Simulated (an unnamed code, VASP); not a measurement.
# Cross-check of InSbSe (antimonene under In2Se2, AB) between VASP and the unnamed code, part 2 of 2

Wanted: the spread between two codes on one cell, functional and k mesh. Of the first pair: The structure shown is the start of the unnamed-code relaxation below; VASP solves that cell, so the two are compared at the walk's first step.

VASP 6.6.1 and the unnamed code.

So far: Starting point; the unnamed code: relaxation, PBE with D3(BJ); VASP: single point, PBE with D3(BJ), start cell, pair 1.

## Step 4: Side by side

Known differences besides the potentials themselves: the unnamed code cuts the interaction across the vacuum, VASP repeats the sheet with a dipole correction (LDIPOL); the data sets hold 88 valence electrons in the unnamed code (on its default PAW (the set named soft_2) files) and 48 in VASP; the cutoff is 420 eV in the unnamed code and 400 eV in VASP. Total energies have different zeros and are not compared.

Forces (eV/Å; atoms numbered as in POSCAR):

```
atom       unnamed x, y, z          VASP x, y, z
 Sb1   0.000, 0.000, 0.223   0.000, 0.000, 0.147
 Sb2  0.000, 0.000, -0.212  0.000, 0.000, -0.134
 Se3  0.000, 0.000, -0.534  0.000, 0.000, -0.554
 Se4   0.000, 0.000, 0.469   0.000, 0.000, 0.484
 In5   0.000, 0.000, 0.666   0.000, 0.000, 0.683
 In6  0.000, 0.000, -0.612  0.000, 0.000, -0.627
```

The forces differ by 27 meV/Å r.m.s., which is 9.4 % of the r.m.s. force of 0.283 eV/Å (both taken over all components). Where the cell holds vacuum, a pressure given here is an average over it and none of the material.

## Step 5: unnamed code: relaxation, PBE with D3(BJ)

This run makes the geometry at which the two programs are then compared.

The structure compared here is the end of the unnamed-code relaxation.

This is the run of step 2 again, met here at its other cell.

## Step 6: VASP: single point, PBE with D3(BJ), relaxed cell, pair 2

The same cell, functional, mesh and smearing now go to VASP, with its own data sets.

File INCAR:

```
SYSTEM = InSbSe
PREC = Accurate
ENCUT = 400
EDIFF = 1E-06
NELM = 120
ISMEAR = -1
SIGMA = 0.05
LREAL = .FALSE.
ALGO = Normal
GGA = PE
IVDW = 12
NBANDS = 30
LORBIT = 11
LWAVE = .FALSE.
LCHARG = .FALSE.
ISIF = 2
LDIPOL = .TRUE.
IDIPOL = 3
DIPOL = 0.5 0.5 0.325
LVHAR = .TRUE.
LASPH = .TRUE.
GGA_COMPAT = .FALSE.
EFERMI = MIDGAP
NELMDL = -8
KPAR = 2
```

File POSCAR:

```
InSbSe
1.0
    4.0502322034      0.0000000000      0.0000000000
   -2.0251161017      3.5076039794      0.0000000000
    0.0000000000      0.0000000000     43.4858189320
Sb Se In
2 2 2
Direct
    0.6666666667      0.3333333333      0.2053238829
    0.3333333333      0.6666666667      0.2433651606
    0.6666666667      0.3333333333      0.3131737014
    0.6666666667      0.3333333333      0.4366675467
    0.3333333333      0.6666666667      0.3428338248
    0.3333333333      0.6666666667      0.4072209858
```

File KPOINTS:

```
Automatic mesh
0
Gamma
12 12 1
0 0 0
```

The projector-augmented-wave data sets are Sb, Se and In_d (PBE family, release 64).

The run is started by

```
mpirun -np 2 vasp_std
```

Numbers of over 12 decimals in the logs are rounded to 6 here.

Log:

```text
[... set-up lines as in an earlier step ...]
 entering main loop
       N       E                     dE             d eps       ncg     rms          rms(c)
DAV:   1     0.333532461797E+03    0.33353E+03   -0.15762E+04  1388   0.985E+02
DAV:   2     0.137657275478E+02   -0.31977E+03   -0.31378E+03  1512   0.266E+02
DAV:   3    -0.209745816622E+02   -0.34740E+02   -0.34425E+02  1390   0.109E+02
DAV:   4    -0.227279165771E+02   -0.17533E+01   -0.17465E+01  1424   0.297E+01
[...]
DAV:  26    -0.222819721643E+02   -0.10426E-05   -0.17778E-08   744   0.153E-03    0.333E-04
DAV:  27    -0.222819733038E+02   -0.11395E-05   -0.25559E-08   744   0.121E-03    0.627E-05
DAV:  28    -0.222819735283E+02   -0.22443E-06   -0.60523E-09   684   0.712E-04
   1 F= -.23950121E+02 E0= -.23950105E+02  d E =-.305834E-04
```

Hardware: 2 MPI ranks of Intel Xeon Platinum 8488C (Sapphire Rapids), shared host.

From OUTCAR (step 6):

```text
 Edisp (eV)   -1.66815

  Total       0.03568     0.03568     0.12176     0.00000     0.00000     0.00000
  in kB       0.09254     0.09254     0.31577     0.00000     0.00000     0.00000
  external pressure =        0.17 kB  Pullay stress =        0.00 kB

 POSITION                                       TOTAL-FORCE (eV/Angst)
 -----------------------------------------------------------------------------------
      2.02512      1.16920      8.92868         0.000000      0.000000     -0.085648
     -0.00000      2.33840     10.58293        -0.000000     -0.000000      0.088459
      2.02512      1.16920     13.61861         0.000000      0.000000     -0.017500
      2.02512      1.16920     18.98885        -0.000000      0.000000      0.013693
     -0.00000      2.33840     14.90841        -0.000000      0.000000      0.013378
     -0.00000      2.33840     17.70834         0.000000     -0.000000     -0.012381
 -----------------------------------------------------------------------------------
    total drift:                                0.000000     -0.000000      0.000159

  FREE ENERGIE OF THE ION-ELECTRON SYSTEM (eV)
  ---------------------------------------------------
  free  energy   TOTEN  =       -23.9501207305 eV

  energy  without entropy=      -23.9500901471  energy(sigma->0) =      -23.95010544

[... 1 part as in an earlier step ...]

[... 2 further parts left out ...]
[key lines of the parts left out:]
E-fermi :  -1.5620
```

## Step 7: Differences

What differs besides the data sets and the points named for the pairs above, as far as they apply: the data sets hold 88 valence electrons in the unnamed code (on its default PAW (the set named soft_2) files) and 48 in VASP. Total energies have different zeros and are not compared.

Compared:

| quantity | unnamed code | VASP | difference |
| --- | --- | --- | --- |
| gap on the k mesh (eV) | 0.599 | 0.625 | -0.026 |

Forces (eV/Å; atoms numbered as in POSCAR):

```csv
atom,"unnamed code x, y, z","VASP x, y, z"
Sb1,"0.000, 0.000, 0.000","0.000, 0.000, -0.086"
Sb2,"0.000, 0.000, 0.000","0.000, 0.000, 0.088"
Se3,"0.000, 0.000, 0.000","0.000, 0.000, -0.018"
Se4,"0.000, 0.000, 0.000","0.000, 0.000, 0.014"
In5,"0.000, 0.000, 0.000","0.000, 0.000, 0.013"
In6,"0.000, 0.000, 0.000","0.000, 0.000, -0.012"
```

The forces differ by 30 meV/Å r.m.s., where the r.m.s. force is 0.000 eV/Å in the unnamed code and 0.030 eV/Å in VASP: the atoms lie near their places of rest in the unnamed code, so a percentage would say little (all taken over all components). A gap on the mesh is an upper bound, since the band edges may lie between its points. Where the cell holds vacuum, a pressure given here is an average over it and none of the material.

## Step 8: Results

```yaml
r_m_s_force_difference_single_point_pbe_with_d3_bj_start_cell_pair_1: 9.4 % of the r.m.s. force
r_m_s_force_difference_single_point_pbe_with_d3_bj_relaxed_cell_pair_2: 30 meV/Å
```

**Reading.** The r.m.s. force difference is 9.4 % of the r.m.s. force (single point, PBE with D3(BJ), start cell, pair 1), beyond the 3 % picked in this series as the mark of a large difference. The data sets hold unlike numbers of valence electrons (88 in the unnamed code and 48 in VASP), so part of the differences may come from the potentials. What causes the difference of the single point, PBE with D3(BJ), start cell, pair 1 pair stays open here. What causes the difference of the single point, PBE with D3(BJ), relaxed cell, pair 2 pair stays open here. How closely two codes agree says nothing of how well the functional describes the real material.

[Lines on the potential files, build, host, timing and source positions are cut from VASP's logs without a mark.]

[Logs are printed without paths, hosts, clocks, repeated set-up lines and the standing remarks that a program may print on its own settings, such as how far it seeks lower states.]

[Hosts, paths, dates, database ids (printed as entryN), source tags and the programs' standing remarks are cut or masked in the printed files.]

[VASP runs that did not converge can be left out without a line of their own.]
